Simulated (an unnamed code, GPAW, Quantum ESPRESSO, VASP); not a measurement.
One structure in several programs: Pt₃Ti (P1, 4 atoms in the cell)

Self-consistent single point, at a second geometry (atoms moved at random). First geometry:

```xyz
4
Lattice="3.9200 0.0000 0.0000 0.0000 3.9200 0.0000 0.0000 0.0000 3.9200" Properties=species:S:1:pos:R:3 pbc="T T T"
Ti     0.0000     0.0000     0.0000
Pt     0.0000     1.9600     1.9600
Pt     1.9600     0.0000     1.9600
Pt     1.9600     1.9600     0.0000
```

Second geometry:
```
CELL_PARAMETERS angstrom
      3.92000     0.00000     0.00000
      0.00000     3.92000     0.00000
      0.00000     0.00000     3.92000
ATOMIC_POSITIONS crystal
  Ti 0.98998 0.01629 0.99337
  Pt 0.00952 0.49318 0.51145
  Pt 0.51380 0.99536 0.49031
  Pt 0.48670 0.49517 0.00487
```

Shared settings, as the unnamed code writes them: kpoints.mp_grid.grid = 6 6 6; scf.occupations.method = fermi_dirac; scf.occupations.width = 0.0073 Ry. Potentials and cutoffs stand in the table.

| code | model | ΔF from the first geometry (meV/atom) | pressure (GPa) | largest force (eV/Å) | cutoff |
|---|---|---|---|---|---|
| Quantum ESPRESSO | PBE, SSSP 1.1.2 efficiency (PBE) pseudopotentials | 18.5 | 5.78 | 0.706 | 50 Ry |
| unnamed code | PBE, default PAW files | 18.6 | 6.24 | 0.707 | 30.9 Ry |
| VASP | PBE, VASP's PBE PAW potentials (set 64) | 18.4 | 5.43 | 0.697 | 300 eV |
| GPAW | PBE, GPAW PAW datasets PBE (gpaw-data 1.0.1) | 18.6 | 6.36 | 0.701 | 850 eV |

Size of the force on each atom (eV/Å): Sizes of forces hide their directions.

| code | Ti1 | Pt2 | Pt3 | Pt4 |
|---|---|---|---|---|
| Quantum ESPRESSO | 0.478 | 0.706 | 0.476 | 0.698 |
| unnamed code | 0.479 | 0.707 | 0.477 | 0.699 |
| VASP | 0.482 | 0.697 | 0.471 | 0.687 |
| GPAW | 0.485 | 0.701 | 0.476 | 0.692 |

On the unnamed code's run: spin-orbit coupling is off. Spin polarisation is off.

The spread over the programs that give each value: ΔF from the first geometry within 0.2 meV/atom; pressure within 0.93 GPa; largest force within 0.010 eV/Å.

The unnamed code's pressure is given at a fixed set of plane waves, as the other plane-wave codes print theirs; with its correction for the finite basis it is 6.31 GPa.

VASP's run is marked for a possible Pulay error in its stress at this cutoff; no cutoff test was made.

The starting cell has typed, rounded lattice constants, without a prior relaxation at this level. For this run, on top of that: atoms moved at random.

Left out of this page: CP2K and SIESTA (not drawn, or without a comparable value).

Keys are those of the unnamed code.
